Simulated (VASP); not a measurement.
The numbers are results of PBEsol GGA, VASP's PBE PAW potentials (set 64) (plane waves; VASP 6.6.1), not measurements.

Input for VASP

**POSCAR**
```
MoP
1
    3.2052163052     0.0000000202    -0.0000000000
   -1.6026086175     2.7757993880    -0.0000000000
    0.0000000000    -0.0000000000     3.1735465281
Mo P
1 1
Direct
  0.0000000000   0.0000000000   0.0000000000
  0.6666670000   0.3333330000   0.5000000000
```

### INCAR
```
# general
SYSTEM   =  MoP
PREC     =  Accurate
ENCUT    =  400
LREAL    =  .FALSE.
LASPH    =  .TRUE.

# electronic loop
EDIFF    =  1E-7
NELM     =  100
ALGO     =  Normal
LMAXMIX  =  4

# smearing
ISMEAR   =  -5

# functional
GGA      =  PS

# ions
ISIF     =  2

# output
LWAVE    =  .FALSE.
LCHARG   =  .TRUE.
LORBIT   =  11
NEDOS    =  601
```

File KPOINTS:
```
K-points
0
Gamma
  15 15 13
```

POTCAR, in this order: Mo_sv P (PBE.64 set). Program: vasp_std.

What VASP printed:

**OSZICAR**
```
       N       E                     dE             d eps       ncg     rms          rms(c)
DAV:   1     0.979359399424E+02    0.97936E+02   -0.88120E+03  4946   0.114E+03
DAV:   2    -0.175475100329E+02   -0.11548E+03   -0.11351E+03  5874   0.322E+02
DAV:   3    -0.200824178247E+02   -0.25349E+01   -0.25122E+01  6148   0.444E+01
DAV:   4    -0.200995526413E+02   -0.17135E-01   -0.17135E-01  5499   0.381E+00
DAV:   5    -0.200997350392E+02   -0.18240E-03   -0.18290E-03  6124   0.349E-01    0.236E+01
DAV:   6    -0.191107263818E+02    0.98901E+00   -0.48794E+00  5664   0.198E+01    0.564E+00
DAV:   7    -0.190651348090E+02    0.45592E-01   -0.22824E-01  5059   0.428E+00    0.420E+00
DAV:   8    -0.190497739286E+02    0.15361E-01   -0.35825E-02  5754   0.163E+00    0.330E-01
DAV:   9    -0.190496649946E+02    0.10893E-03   -0.68371E-04  5459   0.291E-01    0.188E-01
DAV:  10    -0.190496595537E+02    0.54409E-05   -0.19335E-04  5774   0.155E-01    0.312E-02
DAV:  11    -0.190496524868E+02    0.70669E-05   -0.17186E-05  5484   0.444E-02    0.120E-02
DAV:  12    -0.190496531442E+02   -0.65743E-06   -0.12257E-06  5329   0.905E-03    0.177E-03
DAV:  13    -0.190496531794E+02   -0.35211E-07   -0.45145E-08  2647   0.194E-03
   1 F= -.19049653E+02 E0= -.19049653E+02  d E =0.000000E+00
```

### OUTCAR
```
------------------------ aborting loop because EDIFF is reached ----------------------------------------
  FORCE on cell =-STRESS in cart. coord.  units (eV):
  Direction    XX          YY          ZZ          XY          YZ          ZX
  --------------------------------------------------------------------------------------
  Total       -0.0042462     -0.0042462      0.0174703      0.0000000      0.0000000      0.0000000
  in kB       -0.2409481     -0.2409482      0.9913352      0.0000000      0.0000000      0.0000000
  external PRESSURE =       0.1698130 kB  Pullay stress =       0.0000000 kB
  volume of cell :       28.24
      direct lattice vectors                 reciprocal lattice vectors
     3.205216305  0.000000020  0.000000000     0.311991423  0.180128343  0.000000000
    -1.602608618  2.775799388  0.000000000    -0.000000002  0.360256581  0.000000000
     0.000000000  0.000000000  3.173546528     0.000000000  0.000000000  0.315104881
  FREE ENERGIE OF THE ION-ELECTRON SYSTEM (eV)
  ---------------------------------------------------
  free  energy   TOTEN  =       -19.0496531794 eV

  energy  without entropy=      -19.0496531794  energy(sigma->0) =      -19.04965318

 total charge

# of ion       s       p       d       tot
------------------------------------------
    1        2.279   6.201   4.164  12.645
    2        1.010   1.512   0.000   2.522
--------------------------------------------------
tot          3.290   7.713   4.164  15.167
```
(Selected blocks of OUTCAR.)

For a metal the tetrahedron method with Blöchl corrections gives inexact stress and forces.

The structure was generated: MoP was put into the WC type (P-6m2), which need not be its known phase. It was relaxed first, which changed the volume by -9 %. The electron count is odd and the run is not spin-polarised, which forces a metal.
